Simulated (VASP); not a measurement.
# Ce2MnS3 (Immm) in VASP: single point with PBE

Aim: the single point of Ce2MnS3 with PBE.

Program: VASP 6.6.1. These are calculated values, not measurements. Logs are shortened: lines on timing, memory, paths and dates and some standing lists are left out, and cuts for length are marked.

## Step 1: Starting point

Symmetry: Immm, No. 71, orthorhombic system. The conventional cell has a = 3.799 Å, b = 4.136 Å, c = 13.742 Å, α = 90.00°, β = 90.00°, γ = 90.00°. Ce (site symmetry mm2) has 7 S at 2.60 to 2.82 Å as nearest neighbours. Mn (site symmetry mmm) has 4 S at 2.07 to 2.25 Å as nearest neighbours. Around S (site symmetry mmm) lie 2 Mn at 2.07 Å. S (site symmetry mm2) has 1 Mn at 2.25 Å as nearest neighbours.

The cell was built by a generator and needn't be a form met in nature.

## Step 2: Single point, PBE

Contents of INCAR:

```
SYSTEM = Ce2MnS3
PREC = Accurate
ENCUT = 520
EDIFF = 1E-6
ISMEAR = -1
SIGMA = 0.0317
LREAL = .FALSE.
LASPH = .TRUE.
NELM = 100
ALGO = Normal
ISIF = 2
LWAVE = .FALSE.
LCHARG = .FALSE.
GGA = PE
NBANDS = 36
```

Contents of KPOINTS:

```
Automatic mesh
0
G
  5 5 5
  0 0 0
```

Contents of POSCAR:

```
Ce2MnS3
1.0
    0.0000000000      3.7989626400      0.0000000000
    4.1358353000      0.0000000000      0.0000000000
    2.0679176500      1.8994818200     -6.8711651100
Ce Mn S
2 1 3
Direct
    0.3533200000      0.3533200000      0.2933600000
    0.6466800000      0.6466800000      0.7066400000
    0.0000000000      0.0000000000      0.0000000000
    0.0000000000      0.5000000000      0.0000000000
    0.1638000000      0.1638000000      0.6724000000
    0.8362000000      0.8362000000      0.3276000000
```

Potentials or basis: VASP PAW PBE potentials, release 64 (Ce, Mn_pv, S).

The run is started by

```
$ cat potpaw_PBE.64/Ce/POTCAR potpaw_PBE.64/Mn_pv/POTCAR potpaw_PBE.64/S/POTCAR > POTCAR
$ mpirun -np 1 vasp_std > vasp.out
```

OUTCAR:

```text
SYSTEM = Ce2MnS3
   PREC = Accurate
   ENCUT = 520
   EDIFF = 1E-6
   ISMEAR = -1
   LREAL = .FALSE.
   LASPH = .TRUE.
   NELM = 100
   ISIF = 2
   GGA = PE

 ion  position               nearest neighbor table
   1  0.353  0.353  0.293-   5 2.60   4 2.77   4 2.77   6 2.82   6 2.82   6 2.82   6 2.82
   2  0.647  0.647  0.707-   6 2.60   4 2.77   4 2.77   5 2.82   5 2.82   5 2.82   5 2.82
   3  0.000  0.000  0.000-   4 2.07   4 2.07   6 2.25   5 2.25
   4  0.000  0.500  0.000-   3 2.07   3 2.07   2 2.77   1 2.77   2 2.77   1 2.77
   5  0.164  0.164  0.672-   3 2.25   1 2.60   2 2.82   2 2.82   2 2.82   2 2.82
   6  0.836  0.836  0.328-   3 2.25   2 2.60   1 2.82   1 2.82   1 2.82   1 2.82

  LATTYP: Found a body centered orthorhombic cell.
 ALAT       =     3.7989626400
 B/A-ratio  =     1.0886749073
 C/A-ratio  =     3.6173901989

  Lattice vectors:

 A1 = (   2.0679176500,   1.8994808200,   6.8711651100)
 A2 = (  -2.0679176500,  -1.8994818200,   6.8711651100)
 A3 = (   2.0679176500,  -1.8994808200,  -6.8711651100)

Analysis of symmetry for initial positions (statically):
=====================================================================
 Subroutine PRICEL returns:
 Original cell was already a primitive cell.

 Routine SETGRP: Setting up the symmetry group for a
 body centered orthorhombic supercell.

 Subroutine GETGRP returns: Found  8 space group operations
 (whereof  8 operations were pure point group operations)
 out of a pool of  8 trial point group operations.

The static configuration has the point symmetry D_2h.

Analysis of symmetry for dynamics (positions and initial velocities):
=====================================================================
 Subroutine PRICEL returns:
 Original cell was already a primitive cell.

 Routine SETGRP: Setting up the symmetry group for a
 body centered orthorhombic supercell.

 Subroutine GETGRP returns: Found  8 space group operations
 (whereof  8 operations were pure point group operations)
 out of a pool of  8 trial point group operations.

The dynamic configuration has the point symmetry D_2h.

 Subroutine INISYM returns: Found  8 space group operations
 (whereof  8 operations are pure point group operations),
 and found     1 'primitive' translations

----------------------------------------------------------------------------------------

                                     Primitive cell

  volume of cell :     107.9589

  direct lattice vectors                    reciprocal lattice vectors
     0.000000000  3.798962640  0.000000000     0.000000000  0.263229754  0.072767882
     4.135835300  0.000000000  0.000000000     0.241789125  0.000000000  0.072767863
     2.067917650  1.899481820 -6.871165110     0.000000000  0.000000000 -0.145535726

  length of vectors
     3.798962640  4.135835300  7.422750471     0.273102669  0.252501768  0.145535726

  position of ions in fractional coordinates (direct lattice)
     0.353320000  0.353320000  0.293360000
     0.646680000  0.646680000  0.706640000
     0.000000000  0.000000000  0.000000000
     0.000000000  0.500000000  0.000000000
     0.163800000  0.163800000  0.672400000
     0.836200000  0.836200000  0.327600000

  ion indices of the primitive-cell ions
   primitive index   ion index
                 1           1
                 2           2
                 3           3
                 4           4
                 5           5
                 6           6

----------------------------------------------------------------------------------------

 KPOINTS: Automatic mesh

Automatic generation of k-mesh.
 Grid dimensions read from file:
 generate k-points for:    5    5    5

 Generating k-lattice:

  Cartesian coordinates                     Fractional coordinates (reciprocal lattice)
     0.000000000  0.052645951  0.014553576     0.200000000  0.000000000  0.000000000
     0.048357825  0.000000000  0.014553573     0.000000000  0.200000000  0.000000000
     0.000000000  0.000000000 -0.029107145     0.000000000  0.000000000  0.200000000

  Length of vectors
     0.054620534  0.050500354  0.029107145

  Shift w.r.t. Gamma in fractional coordinates (k-lattice)
     0.000000000  0.000000000  0.000000000

 Subroutine IBZKPT returns following result:
 ===========================================

 Found     27 irreducible k-points:

 Following reciprocal coordinates:
            Coordinates               Weight
  0.000000  0.000000  0.000000      1.000000
  0.200000  0.000000 -0.000000      4.000000
  0.400000  0.000000  0.000000      4.000000
  0.000000  0.200000 -0.000000      4.000000
  0.200000  0.200000 -0.000000      8.000000
  0.400000  0.200000  0.000000      8.000000
[... 16 lines left out ...]
 -0.400000 -0.200000  0.200000      4.000000
 -0.200000 -0.200000  0.200000      8.000000
 [... further k-points ...]
   k-points           NKPTS =     27   k-points in BZ     NKDIM =     27   number of bands    NBANDS=     36
   number of dos      NEDOS =    301   number of ions     NIONS =      6
   total plane-waves  NPLWV =  50176
   dimension x,y,z NGX =    28 NGY =   32 NGZ =   56
   dimension x,y,z NGXF=    56 NGYF=   64 NGZF=  112
   ions per type =               2   1   3
   NGX,Y,Z   is equivalent  to a cutoff of  12.25, 12.86, 12.54 a.u.
   NGXF,Y,Z  is equivalent  to a cutoff of  24.51, 25.73, 25.08 a.u.
 SYSTEM =  Ce2MnS3
   PREC   = accura    normal or accurate (medium, high low for compatibility)
   ISTART =      0    job   : 0-new  1-cont  2-samecut
   ICHARG =      2    charge: 1-file 2-atom 10-const
   ISPIN  =      1    spin polarized calculation?
   LNONCOLLINEAR =      F non collinear calculations
   LSORBIT =      F    spin-orbit coupling
   LASPH  =      T    aspherical Exc in radial PAW
   ENCUT  =  520.0 eV  38.22 Ry    6.18 a.u.   7.06  7.69 13.80*2*pi/ulx,y,z
   NELM   =    100;   NELMIN=  2; NELMDL= -5     # of ELM steps
   EDIFF  = 0.1E-05   stopping-criterion for ELM
   LREAL  =      F    real-space projection
   EDIFFG = 0.1E-04   stopping-criterion for IOM
   NSW    =      0    number of steps for IOM
   IBRION =     -1    ionic relax: 0-MD 1-quasi-New 2-CG
   NFREE  =      0    steps in history (QN), initial steepest desc. (CG)
   ISIF   =      2    stress and relaxation
   ISYM   =      2    0-nonsym 1-usesym 2-fastsym
   POTIM  = 0.5000    time-step for ionic-motion
   TEBEG  =    0.0;   TEEND  =   0.0 temperature during run
   PSTRESS=    0.0 pullay stress
   NELECT =      55.0000    total number of electrons
   NUPDOWN=      -1.0000    fix difference up-down
   EMIN   =  10.00;   EMAX   =-10.00  energy-range for DOS
   EFERMI =   0.00;   METHOD = LEGACY
   ISMEAR =    -1;   SIGMA  =   0.03  broadening in eV -4-tet -1-fermi 0-gaus
   EFERMI_NEDOS =   21; number of points for ismear=-14 and -15
   IALGO  =     38    algorithm
   IMIX   =      4    mixing-type and parameters
     AMIX     =   0.40;   BMIX     =  1.00
     AMIX_MAG =   1.60;   BMIX_MAG =  1.00
  volume/ion in A,a.u.               =      17.99       121.42
  Fermi-wavevector in a.u.,A,eV,Ry     =   1.307503  2.470823 23.260048  1.709565
  Thomas-Fermi vector in A             =   2.438234
   LORBIT       =      0    0 simple, 1 ext, 2 COOP (PROOUT), +10 PAW based schemes
   GGA     = PE    functional components
   LHFCALC =     F    Hartree Fock is set to
   AEXX    =    0.0000 exact exchange contribution
   IVDW    =     0    specifies the selected vdW correction
   LEPSILON=     F    determine dielectric tensor
   LRPA    =     F    only Hartree local field effects (RPA)
 non-spin polarized calculation
  energy-cutoff  :      520.00
  volume of cell :      107.96
 maximum number of plane-waves:      2927
   NGX = 15   NGY = 15   NGZ = 27

 number of electron      54.9999995 magnetization

 Free energy of the ion-electron system (eV)
  ---------------------------------------------------
  ext. energy  EPLUGINS =         0.00000000
  ---------------------------------------------------
  free energy    TOTEN  =       -41.31059085 eV

  energy without entropy =      -41.26416983  energy(sigma->0) =      -41.28738034

 E-fermi :   9.6703     XC(G=0): -11.4350

 val. band max:        9.6699107536   @ k =   0.2000   0.4000  -0.0000
 cond. band min:       9.6777230936   @ k =  -0.4000   0.0000   0.2000
 fundamental gap:      0.0078123400
 Fermi energy:         9.6703388409

 k-point     1 :       0.0000    0.0000    0.0000
  band No.  band energies     occupation
      1     -38.4829      2.00000
      2     -38.2902      2.00000
      3     -37.8598      2.00000
      4     -25.0860      2.00000
      5     -25.0000      2.00000
      6      -9.0372      2.00000
[... 28 lines left out ...]
     35      10.1767      0.00000
     36      10.2320      0.00000

 k-point     2 :       0.2000    0.0000   -0.0000
  band No.  band energies     occupation
      1     -38.4829      2.00000
      2     -38.2901      2.00000
      3     -37.8608      2.00000
      4     -25.0577      2.00000
      5     -24.9882      2.00000
      6      -8.8805      2.00000
[... 28 lines left out ...]
     35      10.1608      0.00000
     36      10.2766      0.00000

 k-point     3 :       0.4000    0.0000    0.0000
  band No.  band energies     occupation
      1     -38.4827      2.00000
      2     -38.2899      2.00000
      3     -37.8623      2.00000
      4     -25.0041      2.00000
      5     -24.9753      2.00000
      6      -9.2411      2.00000
[... 28 lines left out ...]
     35      10.1751      0.00000
     36      10.2650      0.00000
[... 742 lines left out ...]
 k-point    23 :      -0.4000   -0.2000    0.2000
  band No.  band energies     occupation
      1     -38.4846      2.00000
      2     -38.2899      2.00000
      3     -37.8623      2.00000
      4     -24.9853      2.00000
      5     -24.9809      2.00000
      6      -9.1858      2.00000
[... 28 lines left out ...]
     35      10.1740      0.00000
     36      10.1953      0.00000

 k-point    24 :      -0.2000   -0.2000    0.2000
  band No.  band energies     occupation
      1     -38.4847      2.00000
      2     -38.2900      2.00000
      3     -37.8607      2.00000
      4     -25.0330      2.00000
      5     -24.9980      2.00000
      6      -8.8773      2.00000
[... 28 lines left out ...]
     35      10.1648      0.00000
     36      10.1878      0.00000

 [... further k-points ...]
[... 5 lines left out ...]
  --------------------------------------------------------------------------------------
  -------------------------------------------------------------------------------------
  Total       10.6983473      4.6007618      9.6198911      0.0000000     -0.0000007      0.0000000
  in kB      158.7700687     68.2781404    142.7651130      0.0000000     -0.0000104      0.0000000
  external PRESSURE =     123.2711074 kB  Pullay stress =       0.0000000 kB

 VOLUME and BASIS-vectors are now :
 -----------------------------------------------------------------------------
  energy-cutoff  :      520.00
  volume of cell :      107.96
      direct lattice vectors                 reciprocal lattice vectors
     0.000000000  3.798962640  0.000000000     0.000000000  0.263229754  0.072767882
     4.135835300  0.000000000  0.000000000     0.241789125  0.000000000  0.072767863
     2.067917650  1.899481820 -6.871165110     0.000000000  0.000000000 -0.145535726

 POSITION                                       TOTAL-FORCE (eV/Angst)
 -----------------------------------------------------------------------------------
      2.06792      1.89948     -2.01572         0.000000     -0.000000      1.287080
      4.13584      3.79896     -4.85544         0.000000      0.000000     -1.287080
      0.00000      0.00000      0.00000         0.000000      0.000000      0.000000
      2.06792      0.00000      0.00000        -0.000000      0.000000      0.000000
      2.06792      1.89948     -4.62017        -0.000000      0.000000     -0.400312
      4.13584      3.79896     -2.25099         0.000000     -0.000000      0.400312
 -----------------------------------------------------------------------------------
    total drift:                               -0.000000      0.000000     -0.000000

  FREE ENERGIE OF THE ION-ELECTRON SYSTEM (eV)
  ---------------------------------------------------
  free  energy   TOTEN  =       -41.3105908505 eV

  energy  without entropy=      -41.2641698262  energy(sigma->0) =      -41.28738034
```

Run time: 2.3 min. Hardware: 1 thread of AMD EPYC 7R13 (Zen 3), shared host; peak memory 0.25 GiB.

What came out:

| Property | Result |
| --- | --- |
| Free energy | -41.3106 eV |
| Pressure | 12.3 GPa |
| Largest force | 1.287 eV/Å |
| Band gap on the k mesh | none (metal or under the smearing width) |

Forces in eV/Å, atoms in the order of the input:
```
Ce   0.000  0.000  1.287
Ce   0.000  0.000 -1.287
Mn   0.000  0.000  0.000
S    0.000  0.000  0.000
S    0.000  0.000 -0.400
S    0.000  0.000  0.400
```

Caveat: the run has no spin polarisation; without U or exact exchange the f levels are misplaced, which can close gaps and shift moments and volumes; forces of over 1 eV/Å show positions far from the minimum, so gaps and moduli don't describe the material at rest.
